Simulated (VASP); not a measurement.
# Ca3Hg (Pm-3m) in VASP: notebook, part 2 of 2

VASP 6.6.1. Earlier steps stand in the parts before.

## (3) Single point, PBEsol

This run uses another cell than the first one, of 31.40 Å³/atom, 1.010 times its volume.

File INCAR:

```
SYSTEM = Ca3Hg
ALGO = Normal ; EDIFF = 1E-6
ENCUT = 520 ; GGA = PS
ISIF = 2 ; ISMEAR = -1
LASPH = .TRUE. ; LCHARG = .FALSE.
LREAL = .FALSE. ; LWAVE = .FALSE.
NBANDS = 29 ; NELM = 100
PREC = Accurate ; SIGMA = 0.1
```

File KPOINTS:

```
k-points
0
G
  9 9 9
  0 0 0
```

File POSCAR:

```
Ca3Hg
1.0
    5.0077363418      0.0000000000      0.0000000000
    0.0000000000      5.0077363418      0.0000000000
    0.0000000000      0.0000000000      5.0077363418
Hg Ca
1 3
Direct
    0.0000000000      0.0000000000      0.0000000000
    0.0000000000      0.5000000000      0.5000000000
    0.5000000000      0.0000000000      0.5000000000
    0.5000000000      0.5000000000      0.0000000000
```

Potentials or basis: VASP PAW PBE potentials, release 64 (Hg, Ca_sv).

Started as:

```
> cat potpaw_PBE.64/Hg/POTCAR potpaw_PBE.64/Ca_sv/POTCAR > POTCAR
> mpirun -np 1 vasp_std > vasp.out
```

OUTCAR:

```text
SYSTEM = Ca3Hg
   EDIFF = 1E-6
   ENCUT = 520
   GGA = PS
   ISIF = 2
   ISMEAR = -1
   LASPH = .TRUE.
   LREAL = .FALSE.
   NELM = 100
   PREC = Accurate

 ion  position               nearest neighbor table
   1  0.000  0.000  0.000-
   2  0.000  0.500  0.500-
   3  0.500  0.000  0.500-
   4  0.500  0.500  0.000-

  LATTYP: Found a simple cubic cell.
 ALAT       =     5.0077363418

  Lattice vectors:

 A1 = (   5.0077363418,   0.0000000000,   0.0000000000)
 A2 = (   0.0000000000,   5.0077363418,   0.0000000000)
 A3 = (   0.0000000000,   0.0000000000,   5.0077363418)

Analysis of symmetry for initial positions (statically):
=====================================================================
 Subroutine PRICEL returns:
 Original cell was already a primitive cell.

 Routine SETGRP: Setting up the symmetry group for a
 simple cubic supercell.

 Subroutine GETGRP returns: Found 48 space group operations
 (whereof 48 operations were pure point group operations)
 out of a pool of 48 trial point group operations.

The static configuration has the point symmetry O_h .

Analysis of symmetry for dynamics (positions and initial velocities):
=====================================================================
 Subroutine PRICEL returns:
 Original cell was already a primitive cell.

 Routine SETGRP: Setting up the symmetry group for a
 simple cubic supercell.

 Subroutine GETGRP returns: Found 48 space group operations
 (whereof 48 operations were pure point group operations)
 out of a pool of 48 trial point group operations.

The dynamic configuration has the point symmetry O_h .

 Subroutine INISYM returns: Found 48 space group operations
 (whereof 48 operations are pure point group operations),
 and found     1 'primitive' translations

----------------------------------------------------------------------------------------

[... 115 lines left out ...]
     AMIX     =   0.40;   BMIX     =  1.00
     AMIX_MAG =   1.60;   BMIX_MAG =  1.00
  volume/ion in A,a.u.               =      31.40       211.87
  Fermi-wavevector in a.u.,A,eV,Ry     =   1.136361  2.147412 17.569438  1.291317
  Thomas-Fermi vector in A             =   2.273066
   LORBIT       =      0    0 simple, 1 ext, 2 COOP (PROOUT), +10 PAW based schemes
   GGA     = PS    functional components
   LHFCALC =     F    Hartree Fock is set to
   AEXX    =    0.0000 exact exchange contribution
   IVDW    =     0    specifies the selected vdW correction
   LEPSILON=     F    determine dielectric tensor
   LRPA    =     F    only Hartree local field effects (RPA)
 non-spin polarized calculation
  energy-cutoff  :      520.00
  volume of cell :      125.58
 maximum number of plane-waves:      3407
 NGX is ok and might be reduce to    40
   NGX = 19   NGY = 19   NGZ = 19

 number of electron      41.9999993 magnetization

 Free energy of the ion-electron system (eV)
  ---------------------------------------------------
  ext. energy  EPLUGINS =         0.00000000
  ---------------------------------------------------
  free energy    TOTEN  =        -7.91793127 eV

  energy without entropy =       -7.75877007  energy(sigma->0) =       -7.83835067

 E-fermi :   2.7338     XC(G=0):  -8.9997

 val. band max:        2.7327302068   @ k =   0.3333   0.2222   0.2222
 cond. band min:       2.7408040593   @ k =   0.4444   0.4444   0.4444
 fundamental gap:      0.0080738526
 Fermi energy:         2.7337666031

 k-point     1 :       0.0000    0.0000    0.0000
  band No.  band energies     occupation
      1     -38.7238      2.00000
      2     -38.6725      2.00000
      3     -38.6725      2.00000
      4     -19.9246      2.00000
      5     -19.9246      2.00000
      6     -19.9246      2.00000
[... 757 lines left out ...]
     28       5.6590      0.00000
     29       5.8761      0.00000

 [... further k-points ...]

------------------------ aborting loop because EDIFF is reached ----------------------------------------

  FORCE on cell =-STRESS in cart. coord.  units (eV):
  Direction    XX          YY          ZZ          XY          YZ          ZX
  --------------------------------------------------------------------------------------
  -------------------------------------------------------------------------------------
  Total       -0.1763641     -0.1763641     -0.1763641      0.0000000     -0.0000000      0.0000000
  in kB       -2.2500723     -2.2500723     -2.2500723      0.0000000     -0.0000000      0.0000000
  external PRESSURE =      -2.2500723 kB  Pullay stress =       0.0000000 kB

 VOLUME and BASIS-vectors are now :
 -----------------------------------------------------------------------------
  energy-cutoff  :      520.00
  volume of cell :      125.58
      direct lattice vectors                 reciprocal lattice vectors
     5.007736342  0.000000000  0.000000000     0.199691024  0.000000000  0.000000000
     0.000000000  5.007736342  0.000000000     0.000000000  0.199691024  0.000000000
     0.000000000  0.000000000  5.007736342     0.000000000  0.000000000  0.199691024

 POSITION                                       TOTAL-FORCE (eV/Angst)
 -----------------------------------------------------------------------------------
      0.00000      0.00000      0.00000         0.000000      0.000000      0.000000
      0.00000      2.50387      2.50387         0.000000      0.000000      0.000000
      2.50387      0.00000      2.50387         0.000000      0.000000      0.000000
      2.50387      2.50387      0.00000         0.000000      0.000000      0.000000
 -----------------------------------------------------------------------------------
    total drift:                               -0.000000      0.000000     -0.000000

  FREE ENERGIE OF THE ION-ELECTRON SYSTEM (eV)
  ---------------------------------------------------
  free  energy   TOTEN  =        -7.9179312678 eV

  energy  without entropy=       -7.7587700733  energy(sigma->0) =       -7.83835067
```

stdout:

```text
POSCAR found type information on POSCAR HgCa
 POSCAR found :  2 types and       4 ions
 scaLAPACK will be used
 -----------------------------------------------------------------------------
|                                                                             |
|                                                                             |
|     You enforced a specific xc type in the INCAR file but a different       |
|     I HOPE YOU KNOW WHAT YOU ARE DOING!                                     |
|                                                                             |
 -----------------------------------------------------------------------------

 LDA part: xc-table for (Slater+PW92), standard interpolation
 POSCAR, INCAR and KPOINTS ok, starting setup
 FFT: planning ... GRIDC
 FFT: planning ... GRID_SOFT
 FFT: planning ... GRID
 WAVECAR not read
 entering main loop
```

Wall time 60 s (1 thread of Intel Xeon 6975P-C (Granite Rapids), shared host); peak memory 0.3 GiB.

What came out:

```yaml
Free_energy: -7.9179 eV
Pressure: -0.2 GPa
Band_gap_on_the_k_mesh: none (metal or under the smearing width)
```

Caveat: the PAW data sets were made with another functional, which shifts forces and pressure a little.
